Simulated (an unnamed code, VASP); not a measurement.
## Cross-check of PtSe2 between VASP and the unnamed code

Aim: how closely do two programs agree when they are given the same cell, functional and k mesh? The cell is generated by rule, not measured, and may not be a known phase. The cell is taken from a series of runs on this material, whose earlier steps may have relaxed, scaled, displaced or heated it; both programs get it as it stands.

Main program and level: unnamed code; plane waves, with VASP 6.6.1 beside it; LDA.

The structure was built from a prototype and need not be the compound's stable phase.

### 1. The structure

The structure is monoclinic, space group Pm (No. 6). The conventional cell has a = 5.634 Å, b = 3.963 Å, c = 11.268 Å, α = 90.00°, β = 90.00°, γ = 90.00°. Nearest to Pt lie 6 Se at 2.30 to 2.70 Å. Nearest to Pt lie 6 Se at 2.27 to 2.72 Å. Pt has 6 Se at 2.41 to 2.67 Å nearest. Pt has 6 Se at 2.37 to 2.67 Å nearest. Nearest to Se lie 3 Pt at 2.30 to 2.55 Å. Nearest to Se lie 3 Pt at 2.57 to 2.72 Å. Farther neighbours and most contacts between anions are not listed.

### 2. The unnamed code: single point, LDA, pair 1

The unnamed code runs on its default PAW (the set named soft_2) files.

With cell and atoms fixed, the geometry can't cause a difference; cores, projectors, grids and the points listed under the comparison can.

Input file input.yaml:

```yaml
crystal:
  lattice:
    - [0.0, 0.0, 3.963005764]
    - [5.6340289577, 0.0, 0.0]
    - [0.0, 11.2680579154, 0.0]
  atoms:
    - { symbol: Pt, position: [0.0, 0.031002986, 0.0138975456] }
    - { symbol: Pt, position: [0.0, -0.031002986, 0.4861024544] }
    - { symbol: Pt, position: [0.5, 0.5205042214, 0.2408086804] }
    - { symbol: Pt, position: [0.5, 0.4794957786, 0.7591913196] }
    - { symbol: Se, position: [0.0, 0.2582686782, 0.1838632921] }
    - { symbol: Se, position: [0.0, 0.3614741698, 0.6260081319] }
    - { symbol: Se, position: [0.0, 0.6511243629, 0.3626753242] }
    - { symbol: Se, position: [0.0, 0.7291327892, 0.8274532518] }
    - { symbol: Se, position: [0.5, 0.7372051298, 0.0561382389] }
    - { symbol: Se, position: [0.5, 0.8825377181, 0.6339903371] }
    - { symbol: Se, position: [0.5, 0.2544626694, 0.43637742] }
    - { symbol: Se, position: [0.5, 0.1257944826, 0.873494004] }
kpoints:
  mp_grid: { grid: [10, 6, 4] }
hamiltonian:
  xc: lda
scf:
  occupations: { method: methfessel_paxton, width: 0.2 }
output:
  forces: true
  stress: true
  eigenvalues: true
```

On the command line:

```console
> dft run input.yaml --threads 8 --pin off --max-ram 14336MiB --backend cpu --events-out ev --progress --plain --runs-dir out
```

Numbers of over 12 decimals in the logs are rounded to 6 here.

Output:

```text
Engine: dft, aarch64-unknown-linux-gnu
Pseudopotentials: kind: paw
Pseudopotential: Pt, paw, valence charge 18, recommended cutoff 420 eV (normal), Pt.paw
Pseudopotential: Se, paw, valence charge 16, recommended cutoff 420 eV (normal), Se.paw
Functional definition: SPW92
  exchange = slater_x
  correlation = pw_c
Crystal: 12 atoms, lattice volume = 251.590 Å³
Basis set: ecut = 420 eV, 4919 PW (Γ)
Bands: 120, of which v1, the nominal top of the filled ones, is band 100 counted from 1 (99 counted from 0)
Symmetry: 2 space group operations
Space group: Pm (ITA 6), of the structure as read, at distance tolerance 6.3e-5 Å
k-points: 84 of 240 (time reversal used)
Non-local potential: Pt, projectors of the file, l = 0: 3, l = 1: 2, l = 2: 2, l = 3: 1
Non-local potential: Se, projectors of the file, l = 0: 2, l = 1: 2, l = 2: 3, l = 3: 1
PAW form: soft (Blöchl's): semilocal exchange-correlation on the pseudo side does not see the compensation charge
PAW frozen core: Pt, regenerated for the run's functional, and the local potential with it (the file was generated under x = pbe(κ = 0.804, μ = 0.219515), c = pbe(β = 0.066725))
PAW frozen core: Se, regenerated for the run's functional, and the local potential with it (the file was generated under x = pbe(κ = 0.804, μ = 0.219515), c = pbe(β = 0.066725))
PAW one-centre angular grid: Pt, 590 points (default); XC on 64 Gauss nodes
PAW one-centre angular grid: Se, 590 points (default); XC on 64 Gauss nodes
Initial density: superposition of atomic densities (neutral atoms: chi_scale 0, normalization atom), corrected by the library's trained network
Initial wavefunctions: pseudopotential atomic-orbital guess
Functional: x = slater, c = lda
SCF iter   1: F=—  HF=-92046.662676 eV  |F-HF|=—  |Δ(HF+E_count)|=         —  Δρ=6.85e-3  dr2=8.82e-2  ethr=1.77e-3  ⟨swp⟩=5.2  Hψ=34051  notcnv=0  defer=22
preconditioner: auto → LDOS  [metal: Δε(μ)=0.003 eV  Ē_g=9.657 eV  σ=0.200 eV  W_gap=0.01  n_scr=78 (ndim 8)  ℏωp=22.0 eV  f_vac=0.065  D(μ)=4.96/eV (n_scr^D=22)  β→1.0]
SCF iter   2: F=—  HF=-92046.651114 eV  |F-HF|=—  |Δ(HF+E_count)|=   1.16e-2  S|Δr|=    0.00e0  Δρ=2.89e-3  dr2=2.87e-2  ethr=4.41e-5  ⟨swp⟩=2.0  Hψ=19175  notcnv=0  defer=24
SCF iter   3: F=—  HF=-92046.643915 eV  |F-HF|=—  |Δ(HF+E_count)|=   7.20e-3  S|Δr|=    0.00e0  Δρ=5.25e-4  dr2=9.49e-4  ethr=1.44e-5  ⟨swp⟩=2.0  Hψ=16845  notcnv=0  defer=24
SCF iter   4: F=—  HF=-92046.643600 eV  |F-HF|=—  |Δ(HF+E_count)|=   3.15e-4  S|Δr|=    0.00e0  Δρ=1.16e-4  dr2=6.54e-5  ethr=4.75e-7  ⟨swp⟩=2.0  Hψ=17015  notcnv=0  defer=24
SCF iter   5: F=—  HF=-92046.643461 eV  |F-HF|=—  |Δ(HF+E_count)|=   1.39e-4  S|Δr|=    0.00e0  Δρ=3.98e-5  dr2=7.63e-6  ethr=3.27e-8  ⟨swp⟩=2.0  Hψ=16945  notcnv=0  defer=24
SCF iter   6: F=—  HF=-92046.643459 eV  |F-HF|=—  |Δ(HF+E_count)|=   1.83e-6  S|Δr|=    0.00e0  Δρ=9.95e-6  dr2=3.73e-7  ethr=3.82e-9  ⟨swp⟩=2.0  Hψ=12401  notcnv=0  defer=24
SCF iter   7: F=-92046.643459 eV  HF=-92046.643459 eV  |F-HF|=4.03e-8  |Δ(HF+E_count)|=   5.53e-8  S|Δr|=    0.00e0  Δρ=3.13e-6  dr2=4.91e-8  ethr=5.00e-11  ⟨swp⟩=9.0  Hψ=46428  notcnv=0
SCF 1 converged in 7 iterations: F = -92046.643459 eV  dr2 = 4.91e-8
  greatest PAW one-centre occupation: 1.000 electrons in one spin orbital (limit 2), on the Se atom at site 6 (counted from 0), in its partial waves of l = 2
SCF converged after 7 iterations
Stability not checked: this state was not tested for a lower state beside it, because cold or Methfessel-Paxton smearing, or corrected tetrahedra, fill the levels in a way that the test cannot read (fill_not_monotonic; see scf.lower_state_search)
Free energy (F): -92046.643459 eV
Harris-Foulkes:  -92046.643459 eV  (|F-HF|=4.03e-8)
Internal energy: -92046.644592 eV  (E = F + TS)
E sigma→0 (E₀):  -92046.643742 eV
Entropy (-TS):   0.001133 eV (0.094 meV/atom)
Fermi energy:    11.985144 eV
Step filling:    the computed levels leave a gap of 0.0074 eV = 0.0 smearing widths at the electron count; against every level under it full and every level over it empty, smearing changes F+E_penalty+E_count by -1.087 meV and its σ→0 estimate by -1.370 meV
--- Per-component energies (eV) ---
  E_band       = -4032.266621
  E_kinetic    = 3499.550243
  E_local      = -27492.372795  (includes V_loc(G=0)·N_el)
  E_nonlocal   = -3872.721226
  E_hartree    = 12659.100979
  E_xc         = -1867.942056
  E_vxc        = -1995.780560  (∫ρ·V_xc dr)
  E_paw        = -51335.137095  (= ΣΔE_a)
  E_vpaw       = 510.854257  (= ΣTr[D̂ρ^β])
  E_aug_tail   = -0.004134  (compensation charges beyond the density's cutoff)
  E_ewald      = -23656.712883
  E_core_change = 19.594376  (= ΣΔE_core)
  E_smearing   = 0.001133  (= −TS)
  E_closure    = -0.000000  (closes the sum)
  Σ components = -92046.643459   (vs F -92046.643459, Δ=0.00e0)
--- Forces (eV/Å), atoms counted from 1 ---
  atom   1  Pt    -1.88224295    -1.89593215     0.00000000
  atom   2  Pt     2.62776079     2.35384240     0.00000000
  atom   3  Pt    -0.60950953     0.20379620     0.00000000
  atom   4  Pt     1.11179079    -1.13338780     0.00000000
  atom   5  Se     0.42751755     0.54075192     0.00000000
  atom   6  Se    -0.17111780     0.40174075     0.00000000
  atom   7  Se    -0.68092054    -0.94096876     0.00000000
  atom   8  Se    -0.50829004     0.16555072     0.00000000
  atom   9  Se     0.77485762     0.74320236     0.00000000
  atom  10  Se    -0.80527473    -1.00245191     0.00000000
  atom  11  Se    -0.87618800    -0.59863777     0.00000000
  atom  12  Se     0.59163140     1.16250533     0.00000000
  max |Σ_I F_I| component: 1.46e-5 eV/Å
--- Stress (GPa, compression-positive) ---
       -0.976678       1.640198       0.000000
        1.640198      -1.499309       0.000000
        0.000000       0.000000      -6.347634
  P = ⅓ Tr σ = -2.9412 GPa (-29.412 kbar)
--- Band table (eV; the first three rows and the last of 84) ---
  k-point 0: bands = [... 96 lower, 11.7609, 11.9461, 12.0906, 12.2247, 12.5002, 12.5454, 12.9856, 13.2789, ... 16 higher]
  k-point 1: bands = [... 96 lower, 11.6009, 11.8097, 12.0605, 12.1529, 12.4472, 12.4522, 13.0660, 13.2129, ... 16 higher]
  k-point 2: bands = [... 96 lower, 11.5202, 11.5830, 11.9488, 12.1477, 12.3437, 12.4309, 13.0604, 13.1604, ... 16 higher]
  k-point 83: bands = [... 96 lower, 11.0441, 11.2901, 11.3850, 11.6558, 12.1099, 12.2574, 12.6881, 13.0523, ... 16 higher]
```

It took 57 s on 8 threads of Arm Neoverse N1, shared host; peak memory 2.4 GiB.

In the SCF lines HF is the Harris–Foulkes energy and dr2 the Hartree energy of the density residual, in eV; the loop may stop once dr2 is under the threshold and the program's other checks hold. Hψ counts applications of the Hamiltonian.

The run ends at a pressure of -2.94 GPa, with forces up to 3.5 eV/Å.

### 3. VASP: single point, LDA, pair 1

The same cell, functional (in two slightly different forms), mesh and smearing now go to VASP, with its own data sets.

Lines of VASP's logs that name or quote its potential files are left out.

Input file INCAR:

```
SYSTEM = PtSe2
PREC = Accurate
ENCUT = 500
EDIFF = 1E-06
NELM = 120
ISMEAR = 1
SIGMA = 0.2
LREAL = .FALSE.
ALGO = Normal
GGA = PW92
NBANDS = 56
LASPH = .TRUE.
LORBIT = 11
LWAVE = .FALSE.
LCHARG = .FALSE.
ISIF = 2
GGA_COMPAT = .FALSE.
KPAR = 2
```

Input file POSCAR:

```
PtSe2
1.0
    0.0000000000      0.0000000000      3.9630057640
    5.6340289577      0.0000000000      0.0000000000
    0.0000000000     11.2680579154      0.0000000000
Pt Se
4 8
Direct
    0.0000000000      0.0310029860      0.0138975456
    0.0000000000      0.9689970140      0.4861024544
    0.5000000000      0.5205042214      0.2408086804
    0.5000000000      0.4794957786      0.7591913196
    0.0000000000      0.2582686782      0.1838632921
    0.0000000000      0.3614741698      0.6260081319
    0.0000000000      0.6511243629      0.3626753242
    0.0000000000      0.7291327892      0.8274532518
    0.5000000000      0.7372051298      0.0561382389
    0.5000000000      0.8825377181      0.6339903371
    0.5000000000      0.2544626694      0.4363774200
    0.5000000000      0.1257944826      0.8734940040
```

Input file KPOINTS:

```
Automatic mesh
0
Gamma
10 6 4
0 0 0
```

PAW data sets: Pt and Se (LDA family, release 64).

On the command line:

```console
> mpirun -np 2 vasp_std
```

Output:

```text
[banner, memory and clock lines left out]
running    2 mpi-ranks, on    1 nodes
 distrk:  each k-point on    1 cores,    2 groups
 distr:  one band on    1 cores,    1 groups

 POSCAR found type information on POSCAR PtSe
 POSCAR found :  2 types and      12 ions
|                                                                             |
|               ----> ADVICE to this user running VASP <----                  |
|                                                                             |
|     You enforced a specific xc type in the INCAR file but a different       |
|     [... a line on the potential file left out ...]
|     I HOPE YOU KNOW WHAT YOU ARE DOING!                                     |
|                                                                             |

 LDA part: xc-table for (Slater(with rela. corr.)+PW92), standard interpolation
 POSCAR, INCAR and KPOINTS ok, starting setup
 FFT: planning ... GRIDC
 FFT: planning ... GRID_SOFT
 FFT: planning ... GRID
 WAVECAR not read
 entering main loop
       N       E                     dE             d eps       ncg     rms          rms(c)
DAV:   1     0.500485647188E+03    0.50049E+03   -0.38902E+04  9408   0.136E+03
DAV:   2    -0.281884381560E+02   -0.52867E+03   -0.50862E+03 11040   0.260E+02
DAV:   3    -0.660982417884E+02   -0.37910E+02   -0.36514E+02 11184   0.659E+01
DAV:   4    -0.669292919565E+02   -0.83105E+00   -0.82620E+00 10936   0.105E+01
DAV:   5    -0.669470474628E+02   -0.17756E-01   -0.17745E-01 11128   0.143E+00    0.249E+01
DAV:   6    -0.651037944560E+02    0.18433E+01   -0.20453E+01 10456   0.247E+01    0.177E+01
DAV:   7    -0.640737571851E+02    0.10300E+01   -0.58329E+00 10264   0.144E+01    0.749E+00
DAV:   8    -0.639628875580E+02    0.11087E+00   -0.83006E-01 10456   0.408E+00    0.240E+00
DAV:   9    -0.639129470782E+02    0.49940E-01   -0.19541E-01 10632   0.300E+00    0.901E-01
DAV:  10    -0.639059817100E+02    0.69654E-02   -0.38258E-02 10256   0.113E+00    0.307E-01
DAV:  11    -0.639058985533E+02    0.83157E-04   -0.34975E-03 10800   0.236E-01    0.182E-01
DAV:  12    -0.639058389600E+02    0.59593E-04   -0.43647E-04 10648   0.104E-01    0.796E-02
DAV:  13    -0.639058281370E+02    0.10823E-04   -0.19646E-04 10584   0.990E-02    0.308E-02
DAV:  14    -0.639058190897E+02    0.90473E-05   -0.43708E-05 10504   0.503E-02    0.123E-02
DAV:  15    -0.639058192704E+02   -0.18069E-06   -0.57273E-06 10440   0.956E-03
   1 F= -.63905819E+02 E0= -.63906142E+02  d E =0.969215E-03
```

Hardware: 2 MPI ranks of AMD EPYC 7R43 (Zen 3), shared host.

From OUTCAR (step 3):

```text
ion  position               nearest neighbor table
   1  0.000  0.031  0.014-   5 2.30  12 2.59  12 2.59   9 2.63   9 2.63   8 2.70
   2  0.000  0.969  0.486-   7 2.27  11 2.61  11 2.61  10 2.63  10 2.63   6 2.72
   3  0.500  0.521  0.241-   9 2.41   7 2.52   7 2.52   5 2.55   5 2.55  11 2.67
   4  0.500  0.479  0.759-  12 2.37   8 2.55   8 2.55   6 2.57   6 2.57  10 2.67
   5  0.000  0.258  0.184-   1 2.30   3 2.55   3 2.55
   6  0.000  0.361  0.626-   4 2.57   4 2.57   2 2.72
   7  0.000  0.651  0.363-   2 2.27   3 2.52   3 2.52
   8  0.000  0.729  0.827-   4 2.55   4 2.55   1 2.70
   9  0.500  0.737  0.056-   3 2.41   1 2.63   1 2.63
  10  0.500  0.883  0.634-   2 2.63   2 2.63   4 2.67
  11  0.500  0.254  0.436-   2 2.61   2 2.61   3 2.67
  12  0.500  0.126  0.873-   4 2.37   1 2.59   1 2.59

  LATTYP: Found a simple orthorhombic cell.
 ALAT       =     3.9630057640
 B/A-ratio  =     1.4216555042
 C/A-ratio  =     2.8433110085

 Subroutine GETGRP returns: Found  2 space group operations
 (whereof  2 operations were pure point group operations)

The static configuration has the point symmetry C_1h.

 Found     84 irreducible k-points:

   k-points           NKPTS =     84   k-points in BZ     NKDIM =     84   number of bands    NBANDS=     56

   dimension x,y,z NGX =    30 NGY =   42 NGZ =   84
   dimension x,y,z NGXF=    60 NGYF=   84 NGZF=  168

   ENCUT  =  500.0 eV  36.75 Ry    6.06 a.u.   7.23 10.27 20.54*2*pi/ulx,y,z

   NELECT =      88.0000    total number of electrons

 k-points in reciprocal lattice and weights: Automatic mesh
   0.00000000  0.00000000  0.00000000       0.004
   0.10000000  0.00000000  0.00000000       0.008
   0.20000000  0.00000000  0.00000000       0.008
   0.30000000  0.00000000  0.00000000       0.008
   0.40000000  0.00000000  0.00000000       0.008
   0.50000000  0.00000000  0.00000000       0.004
   0.00000000  0.16666667  0.00000000       0.008
   0.10000000  0.16666667  0.00000000       0.017
   0.20000000  0.16666667  0.00000000       0.017
[...]
0.40000000  0.50000000  0.50000000       0.008
   0.50000000  0.50000000  0.50000000       0.004

 average (electrostatic) potential at core
       1 -68.8877       2 -68.8795       3 -68.9858       4 -68.9353       5 -59.3586
       6 -59.3382       7 -59.4678       8 -59.3374       9 -59.3650      10 -59.4609
      11 -59.3744      12 -59.5645

 E-fermi :   5.7234

 k-point     1 :       0.0000    0.0000    0.0000
  band No.  band energies     occupation
    ...
     38       4.3552      2.00000
     39       4.4055      2.00000
     40       4.6856      2.00000
     41       5.4969      2.06796
     42       5.6910      1.27030
     43       5.8293      0.22847
     44       5.9675     -0.07091
     45       6.2400     -0.00158
     46       6.2821     -0.00057
     47       6.7169     -0.00000
    ...

 k-point     2 :       0.1000    0.0000    0.0000
  band No.  band energies     occupation
    ...
     39       4.5566      2.00000
     40       4.7431      2.00000
     41       5.1395      2.00029
     42       5.5092      2.06203
     43       5.6712      1.42561
     44       5.9029     -0.02192
     45       6.0464     -0.04475
     46       6.5917     -0.00000
     47       6.7826     -0.00000
     48       6.8299     -0.00000
    ...

 k-point     3 :       0.2000    0.0000    0.0000
  band No.  band energies     occupation
    ...
     40       4.7053      2.00000
     41       4.8849      2.00000
     42       4.9037      2.00000
     43       5.4310      2.05859
     44       5.7354      0.89902
     45       5.9204     -0.04703
     46       6.4120     -0.00001
     47       6.5142     -0.00000
     48       6.8523     -0.00000
     49       7.0309     -0.00000
    ...

  Total       -1.1695892     -1.9815989     -9.5957872      2.6235482      0.0000000      0.0000000
  in kB       -7.4481956    -12.6192486    -61.1080380     16.7073198      0.0000000      0.0000000
  external PRESSURE =     -27.0584941 kB  Pullay stress =       0.0000000 kB

  energy-cutoff  :      500.00
  volume of cell :      251.59
      direct lattice vectors                 reciprocal lattice vectors
     0.000000000  0.000000000  3.963005764     0.000000000  0.000000000  0.252333723
     5.634028958  0.000000000  0.000000000     0.177492875  0.000000000  0.000000000
     0.000000000 11.268057915  0.000000000     0.000000000  0.088746438  0.000000000

 POSITION                                       TOTAL-FORCE (eV/Angst)
 -----------------------------------------------------------------------------------
      0.17467      0.15660      0.00000        -1.887557     -1.906412      0.000000
      5.45936      5.47743      0.00000         2.638143      2.362146      0.000000
      2.93254      2.71345      1.98150        -0.613551      0.211073      0.000000
      2.70149      8.55461      1.98150         1.116718     -1.135585      0.000000
      1.45509      2.07178      0.00000         0.434052      0.561670      0.000000
      2.03656      7.05390      0.00000        -0.173573      0.389685      0.000000
      3.66845      4.08665      0.00000        -0.700197     -0.955153      0.000000
      4.10796      9.32379      0.00000        -0.497619      0.170926      0.000000
      4.15344      0.63257      1.98150         0.772818      0.723284      0.000000
      4.97224      7.14384      1.98150        -0.796163     -0.991540      0.000000
      1.43365      4.91713      1.98150        -0.864831     -0.591917      0.000000
      0.70873      9.84258      1.98150         0.571760      1.161824      0.000000
 -----------------------------------------------------------------------------------
    total drift:                               -0.000069      0.000027      0.000000

  FREE ENERGIE OF THE ION-ELECTRON SYSTEM (eV)
  ---------------------------------------------------
  free  energy   TOTEN  =       -63.9058192704 eV

  energy  without entropy=      -63.9067884850  energy(sigma->0) =      -63.90614234

 total charge
# of ion       s       p       d       tot
------------------------------------------
    1        0.655   0.584   8.066   9.305
    2        0.656   0.584   8.078   9.318
    3        0.660   0.617   8.065   9.343
    4        0.658   0.608   8.076   9.342
    5        1.491   2.220   0.087   3.797
    6        1.520   2.138   0.065   3.723
    7        1.485   2.245   0.103   3.833
    8        1.514   2.171   0.068   3.753
    9        1.504   2.168   0.067   3.739
   10        1.526   2.109   0.061   3.697
   11        1.518   2.144   0.062   3.723
   12        1.505   2.181   0.084   3.769
--------------------------------------------------
tot         14.692  19.768  32.881  67.341

[... 3 further parts left out ...]
```

The run ends at a pressure of -2.71 GPa, with forces up to 3.5 eV/Å.

### 4. Side by side

Known differences besides the potentials themselves: the data sets hold 200 valence electrons in the unnamed code (on its default PAW (the set named soft_2) files) and 88 in VASP; the cutoff is 420 eV in the unnamed code and 500 eV in VASP; VASP's log shows a relativistic correction to its local exchange, the unnamed code's none. Total energies have different zeros and are not compared.

Compared:

| quantity | unnamed code | VASP | difference |
| --- | --- | --- | --- |
| pressure (GPa) | -2.94 | -2.71 | -0.24 |

Forces on 8 of the 12 atoms, those with the largest forces and the largest differences (eV/Å; atoms numbered as in POSCAR):

| atom | unnamed code x, y, z | VASP x, y, z |
| --- | --- | --- |
| Pt1 | -1.882, -1.896, 0.000 | -1.888, -1.906, 0.000 |
| Pt2 | 2.628, 2.354, 0.000 | 2.638, 2.362, 0.000 |
| Pt4 | 1.112, -1.133, 0.000 | 1.117, -1.136, 0.000 |
| Se5 | 0.428, 0.541, 0.000 | 0.434, 0.562, 0.000 |
| Se7 | -0.681, -0.941, 0.000 | -0.700, -0.955, 0.000 |
| Se9 | 0.775, 0.743, 0.000 | 0.773, 0.723, 0.000 |
| Se10 | -0.805, -1.002, 0.000 | -0.796, -0.992, 0.000 |
| Se12 | 0.592, 1.163, 0.000 | 0.572, 1.162, 0.000 |

The forces differ by 9.0 meV/Å r.m.s., which is 1.0 % of the r.m.s. force of 0.922 eV/Å (both taken over all components).

[end of part 1 of 2]

[Lines on the potential files, build, host, timing and source positions are cut from VASP's logs without a mark.]

[Logs are printed without paths, hosts, clocks, repeated set-up lines and the standing remarks that a program may print on its own settings, such as how far it seeks lower states.]

[Hosts, paths, dates, database ids (printed as entryN), source tags and the programs' standing remarks are cut or masked in the printed files.]

[VASP runs that did not converge can be left out without a line of their own.]
